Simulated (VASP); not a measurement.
All values below come from LDA (Ceperley-Alder, Perdew-Zunger), VASP's LDA PAW potentials (set 64) (plane waves; VASP 6.6.1).

A VASP calculation is set up with these files.

**POSCAR**
```
SnS2
1.0
  1.8155862773  -3.1446879496   0.0000000000
  1.8155862773   3.1446879496   0.0000000000
  0.0000000000   0.0000000000   5.7099782811
Sn S
1 2
Cartesian
  1.8155862773   3.1446879496   0.0000000000
  1.8155862773   1.0482314130   1.4675941969
  1.8155862773  -1.0482314130   4.2423840842
```

### INCAR
```
! general
SYSTEM  = SnS2
PREC    = Accurate
ENCUT   = 400
LREAL   = .False.
LASPH   = .True.

! electronic loop
EDIFF   = 1E-8
NELM    = 100
ALGO    = Normal
LMAXMIX = 4

! smearing
ISMEAR  = 0
SIGMA   = 0.05

! ions
IBRION  = 1
NSW     = 30
ISIF    = 2
EDIFFG  = -0.001

! output
LWAVE   = .False.
LCHARG  = .False.
```

File KPOINTS:
```
Automatic mesh
0
Gamma
6 6 4
0 0 0
```

POTCAR, in this order: Sn_d S (LDA.64 set). Program: vasp_std.

Output of the run:

**OSZICAR**
```
       N       E                     dE             d eps       ncg     rms          rms(c)
DAV:   1     0.177101349094E+03    0.17710E+03   -0.11183E+04   840   0.155E+03
DAV:   2     0.237767428418E+01   -0.17472E+03   -0.17191E+03   913   0.365E+02
DAV:   3    -0.151037150644E+02   -0.17481E+02   -0.17028E+02  1075   0.114E+02
DAV:   4    -0.155743257170E+02   -0.47061E+00   -0.47021E+00  1009   0.201E+01
DAV:   5    -0.155875018279E+02   -0.13176E-01   -0.13175E-01  1271   0.328E+00    0.889E+00
DAV:   6    -0.151162680704E+02    0.47123E+00   -0.11158E+00  1207   0.121E+01    0.625E+00
DAV:   7    -0.150705737448E+02    0.45694E-01   -0.27196E-01  1103   0.360E+00    0.176E+00
DAV:   8    -0.150658566900E+02    0.47171E-02   -0.25599E-02  1071   0.171E+00    0.596E-01
DAV:   9    -0.150654778977E+02    0.37879E-03   -0.18156E-03   972   0.347E-01    0.137E-01
DAV:  10    -0.150654709772E+02    0.69205E-05   -0.28917E-04  1179   0.134E-01    0.681E-02
DAV:  11    -0.150654714907E+02   -0.51350E-06   -0.27099E-05   944   0.349E-02    0.116E-02
DAV:  12    -0.150654710811E+02    0.40963E-06   -0.22533E-06  1150   0.120E-02    0.939E-03
DAV:  13    -0.150654711834E+02   -0.10233E-06   -0.50618E-07  1013   0.783E-03    0.162E-03
DAV:  14    -0.150654711813E+02    0.21137E-08   -0.52733E-08  1063   0.169E-03
   1 F= -.15065471E+02 E0= -.15065471E+02  d E =-.150655E+02
       N       E                     dE             d eps       ncg     rms          rms(c)
DAV:   1    -0.150654738508E+02   -0.26674E-05   -0.28384E-04   832   0.768E-02    0.640E-03
DAV:   2    -0.150654751015E+02   -0.12507E-05   -0.14829E-05  1074   0.225E-02    0.223E-03
DAV:   3    -0.150654750499E+02    0.51545E-07   -0.20043E-07  1026   0.335E-03    0.170E-03
DAV:   4    -0.150654750345E+02    0.15424E-07   -0.77427E-08  1049   0.151E-03    0.741E-04
DAV:   5    -0.150654750337E+02    0.78080E-09   -0.91970E-09   573   0.640E-04
   2 F= -.15065475E+02 E0= -.15065475E+02  d E =-.385243E-05
       N       E                     dE             d eps       ncg     rms          rms(c)
DAV:   1    -0.150654751942E+02   -0.15975E-06   -0.20607E-04   829   0.656E-02    0.584E-03
DAV:   2    -0.150654760944E+02   -0.90020E-06   -0.10711E-05  1074   0.191E-02    0.187E-03
DAV:   3    -0.150654760578E+02    0.36587E-07   -0.14954E-07  1024   0.287E-03    0.137E-03
DAV:   4    -0.150654760485E+02    0.93492E-08   -0.54686E-08  1004   0.128E-03
   3 F= -.15065476E+02 E0= -.15065476E+02  d E =-.101479E-05
```

OUTCAR:
```
------------------------ aborting loop because EDIFF is reached ----------------------------------------
  FORCE on cell =-STRESS in cart. coord.  units (eV):
  Direction    XX          YY          ZZ          XY          YZ          ZX
  --------------------------------------------------------------------------------------
  Total        0.0259372      0.0259372     -0.0382684     -0.0000000      0.0000000      0.0000000
  in kB        0.6373445      0.6373446     -0.9403564     -0.0000000      0.0000000      0.0000000
  external PRESSURE =       0.1114442 kB  Pullay stress =       0.0000000 kB
  volume of cell :       65.20
      direct lattice vectors                 reciprocal lattice vectors
     1.815586277 -3.144687950  0.000000000     0.275393137 -0.158998288  0.000000000
     1.815586277  3.144687950  0.000000000     0.275393137  0.158998288  0.000000000
     0.000000000  0.000000000  5.709978281     0.000000000  0.000000000  0.175132015
  FREE ENERGIE OF THE ION-ELECTRON SYSTEM (eV)
  ---------------------------------------------------
  free  energy   TOTEN  =       -15.0654760485 eV

  energy  without entropy=      -15.0654760485  energy(sigma->0) =      -15.06547605

 reached required accuracy - stopping structural energy minimisation
```
(Selected blocks of OUTCAR.)

**CONTCAR**
```
SnS2
   1.00000000000000
     1.8155862773000000   -3.1446879496000002    0.0000000000000000
     1.8155862773000000    3.1446879496000002    0.0000000000000000
     0.0000000000000000    0.0000000000000000    5.7099782810999997
  Sn              S
     1     2
Direct
    -0.0000000000000000   -0.0000000000000000    0.0000000000000000
     0.3333330000000032    0.6666669999999968    0.2569064666984458
     0.6666669999999968    0.3333330000000032    0.7430935333015541
```

File OUTCAR:
```
 val. band max:        5.1836231841   @ k =   0.0000   0.0000   0.0000

 cond. band min:       6.3636396862   @ k =   0.5000   0.0000   0.2500


 Fermi energy:         5.4116694838

 k-point     1 :       0.0000    0.0000    0.0000
  band No.  band energies     occupation
      1     -15.8749      2.00000
      2     -15.8749      2.00000
      3     -15.8248      2.00000
      4     -15.7955      2.00000
      5     -15.7955      2.00000
      6      -8.9373      2.00000
      7      -6.6851      2.00000
      8      -0.8855      2.00000
      9       4.3646      2.00000
     10       4.3646      2.00000
     11       4.6222      2.00000
     12       4.6222      2.00000
     13       5.1836      2.00000
     14       6.8241      0.00000
     15       8.4779      0.00000
     16      10.3687      0.00000
     17      10.3687      0.00000

 k-point     2 :       0.1667    0.0000    0.0000
  band No.  band energies     occupation
      1     -15.8939      2.00000
      2     -15.8591      2.00000
      3     -15.8138      2.00000
      4     -15.8038      2.00000
      5     -15.7930      2.00000
      6      -8.6174      2.00000
      7      -6.4721      2.00000
      8      -0.7902      2.00000
      9       2.3696      2.00000
     10       3.5415      2.00000
     11       3.5526      2.00000
     12       4.9158      2.00000
     13       5.1150      2.00000
     14       7.8722      0.00000
     15       9.3347      0.00000
     16      10.3823      0.00000
     17      10.8252      0.00000

 k-point     3 :       0.3333   -0.0000    0.0000
  band No.  band energies     occupation
      1     -15.9378      2.00000
      2     -15.8413      2.00000
      3     -15.8289      2.00000
      4     -15.7771      2.00000
      5     -15.7740      2.00000
      6      -7.7361      2.00000
      7      -6.1037      2.00000
      8      -1.2722      2.00000
      9       0.9241      2.00000
     10       2.1289      2.00000
     11       2.6877      2.00000
...
```

Unless said otherwise, spin-orbit coupling is left out, though it shifts the bands of the heavy elements here.

The compound is SnS2 in the 1T layered structure. This run relaxes the ions in a fixed cell. Symmetry was kept, so distortions that lower it aren't found. The start is the result of an earlier pass.
